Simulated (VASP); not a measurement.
Computed with PBE GGA, VASP's PBE PAW potentials (set 64) (plane waves; VASP).

The input files of a VASP run:

POSCAR:
```
Li
1
   -1.7450000000     1.7450000000     1.7450000000
    1.7450000000    -1.7450000000     1.7450000000
    1.7450000000     1.7450000000    -1.7450000000
Li
1
Direct
  0.0000000000   0.0000000000   0.0000000000
```

File KPOINTS:
```
Automatic mesh
0
Gamma
11 11 11
0 0 0
```

INCAR:
```
SYSTEM=Li
PREC=Accurate; ENCUT=400; LREAL=.FALSE.
LASPH=.TRUE.
EDIFF=1E-8; NELM=100; ALGO=Normal
ISMEAR=0; SIGMA=0.136
GGA=PE
IBRION=8; NSW=1; ISIF=2
LWAVE=.FALSE.; LCHARG=.FALSE.
LEPSILON=.FALSE.
```

POTCAR, in this order: Li_sv (PBE.64 set). Program: vasp_std.

Output of the run:

OSZICAR:
```
       N       E                     dE             d eps       ncg     rms          rms(c)
DAV:   1     0.194958787840E+00    0.19496E+00   -0.61262E+02   575   0.349E+02
DAV:   2    -0.181405725520E+01   -0.20090E+01   -0.19940E+01   760   0.545E+01
DAV:   3    -0.192014169717E+01   -0.10608E+00   -0.10608E+00   720   0.756E+00
DAV:   4    -0.192178720156E+01   -0.16455E-02   -0.16455E-02   720   0.104E+00
DAV:   5    -0.192180604999E+01   -0.18848E-04   -0.18848E-04   730   0.968E-02    0.513E-01
DAV:   6    -0.191833191739E+01    0.34741E-02   -0.43396E-04   815   0.189E-01    0.284E-01
DAV:   7    -0.191823103559E+01    0.10088E-03   -0.15690E-03   970   0.311E-01    0.316E-02
DAV:   8    -0.191821272295E+01    0.18313E-04   -0.17164E-04   665   0.108E-01    0.146E-02
DAV:   9    -0.191823148765E+01   -0.18765E-04   -0.43661E-06   770   0.271E-02    0.724E-04
DAV:  10    -0.191823242746E+01   -0.93980E-06   -0.48328E-07   690   0.760E-03    0.438E-04
DAV:  11    -0.191823220264E+01    0.22482E-06   -0.18057E-08   585   0.137E-03    0.127E-04
DAV:  12    -0.191823248746E+01   -0.28482E-06   -0.67196E-10   300   0.336E-04    0.773E-05
DAV:  13    -0.191823245150E+01    0.35957E-07   -0.20993E-10   295   0.151E-04    0.740E-06
DAV:  14    -0.191823245245E+01   -0.95355E-09   -0.59486E-11   295   0.874E-05
   1 F= -.19182325E+01 E0= -.19161212E+01  d E =-.422247E-02
 Linear response reoptimize wavefunctions
DAV:   1    -0.191823245302E+01   -0.56613E-09   -0.26099E-11   380   0.458E-05
DAV:   2    -0.191823245302E+01   -0.71054E-12   -0.74871E-12   300   0.249E-05
 Linear response DOF=           1
 Linear response progress:
  Degree of freedom:   1/  1
       N       E                     dE             d eps       ncg     rms          rms(c)
RMM:   1    -0.176026822445E+00   -0.17603E+00    0.18624E+00  1432   0.221E+01
RMM:   2    -0.181456235456E+00   -0.54294E-02   -0.19230E-02  2168   0.154E+00    0.563E-02
RMM:   3    -0.181471599543E+00   -0.15364E-04   -0.23326E-03  2581   0.537E-01    0.250E-02
RMM:   4    -0.181378414890E+00    0.93185E-04   -0.29877E-04  2513   0.231E-01    0.213E-03
RMM:   5    -0.181407485376E+00   -0.29070E-04   -0.82487E-05  2683   0.103E-01    0.954E-04
RMM:   6    -0.181457006690E+00   -0.49521E-04   -0.16113E-05  2485   0.526E-02    0.146E-03
RMM:   7    -0.181473986595E+00   -0.16980E-04   -0.34876E-07  2912   0.577E-03    0.185E-04
RMM:   8    -0.181476293213E+00   -0.23066E-05   -0.70839E-08  3027   0.167E-03    0.656E-05
RMM:   9    -0.181478214259E+00   -0.19210E-05   -0.31953E-07  3049   0.483E-04    0.105E-05
RMM:  10    -0.181478229953E+00   -0.15694E-07   -0.15056E-07  3136   0.158E-04    0.625E-06
RMM:  11    -0.181478329130E+00   -0.99177E-07   -0.26567E-08  3230   0.563E-05    0.205E-06
RMM:  12    -0.181478340254E+00   -0.11124E-07   -0.21686E-08  3046   0.202E-05    0.944E-07
RMM:  13    -0.181478355105E+00   -0.14850E-07    0.95496E-10  3016   0.886E-06    0.364E-07
RMM:  14    -0.181478361905E+00   -0.68000E-08    0.28200E-10  2358   0.537E-06    0.705E-08
 Linear response finished
```

OUTCAR:
```
------------------------ aborting loop because EDIFF is reached ----------------------------------------

   1 f/i=    0.450009 THz     2.827489 2PiTHz   15.010680 cm-1     1.861086 meV
             X         Y         Z           dx          dy          dz
      0.000000  0.000000  0.000000     1.000000    0.000000    0.000000

   2 f/i=    0.450009 THz     2.827489 2PiTHz   15.010680 cm-1     1.861086 meV
             X         Y         Z           dx          dy          dz
      0.000000  0.000000  0.000000     0.000000    1.000000    0.000000

   3 f/i=    0.450009 THz     2.827489 2PiTHz   15.010680 cm-1     1.861086 meV
             X         Y         Z           dx          dy          dz
      0.000000  0.000000  0.000000     0.000000    0.000000    1.000000

 ELASTIC MODULI CONTR FROM IONIC RELAXATION (kBar)
 Direction    XX          YY          ZZ          XY          YZ          ZX
 --------------------------------------------------------------------------------
 XX           0.0000      0.0000      0.0000      0.0000      0.0000      0.0000
 YY           0.0000      0.0000      0.0000      0.0000      0.0000      0.0000
 ZZ           0.0000      0.0000      0.0000      0.0000      0.0000      0.0000
 XY           0.0000      0.0000      0.0000      0.0000      0.0000      0.0000
 YZ           0.0000      0.0000      0.0000      0.0000      0.0000      0.0000
 ZX           0.0000      0.0000      0.0000      0.0000      0.0000      0.0000
 --------------------------------------------------------------------------------
```
(Selected blocks of OUTCAR.)

### OUTCAR
```
 val. band max:        0.5281214669   @ k =   0.4545   0.0000   0.0000

 cond. band min:       0.7182998919   @ k =  -0.4545   0.4545   0.0909


 Fermi energy:         0.5510898747

 k-point     1 :       0.0000    0.0000    0.0000
  band No.  band energies     occupation
      1     -46.2198      2.00000
      2      -2.9022      2.00000
      3      14.6100      0.00000
      4      14.6100      0.00000
      5      14.6102      0.00000

 k-point     2 :       0.0909    0.0000    0.0000
  band No.  band energies     occupation
      1     -46.2182      2.00000
      2      -2.7387      2.00000
      3      13.6040      0.00000
      4      13.9220      0.00000
      5      14.3524      0.00000

 k-point     3 :       0.1818    0.0000    0.0000
  band No.  band energies     occupation
      1     -46.2150      2.00000
      2      -2.2963      2.00000
      3      11.0549      0.00000
      4      12.7224      0.00000
      5      13.6864      0.00000

 k-point     4 :       0.2727    0.0000    0.0000
  band No.  band energies     occupation
      1     -46.2104      2.00000
      2      -1.5388      2.00000
      3       8.2907      0.00000
      4      11.6750      0.00000
      5      12.9230      0.00000

 k-point     5 :       0.3636    0.0000    0.0000
  band No.  band energies     occupation
      1     -46.2061      2.00000
      2      -0.5199      2.00000
      3       5.8522      0.00000
      4      10.9418      0.00000
      5      12.3219      0.00000

 k-point     6 :       0.4545    0.0000    0.0000
  band No.  band energies     occupation
      1     -46.2039      2.00000
      2       0.5281      1.18877
      3       4.0600      0.00000
      4      10.5683      0.00000
      5      12.0008      0.00000

 k-point     7 :       0.0909    0.0909    0.0000
  band No.  band energies     occupation
      1     -46.2160      2.00000
      2      -2.4423      2.00000
      3      12.3466      0.00000
...
```

At this cut-off the stress carries a Pulay error, which pulls relaxed volumes low.

The structure is a typed Li crystal (Im-3m). The cell was not relaxed at this level. With one atom per cell, the three modes at Γ are rigid translations, whose frequency should be zero: the imaginary 15 cm-1 is a numerical error, not an instability of the crystal. The run is one of a series of settings (EDIFF = 1E-8, IBRION = 8, LEPSILON = .FALSE., NSW = 1 against the base run), some of them coarse on purpose.
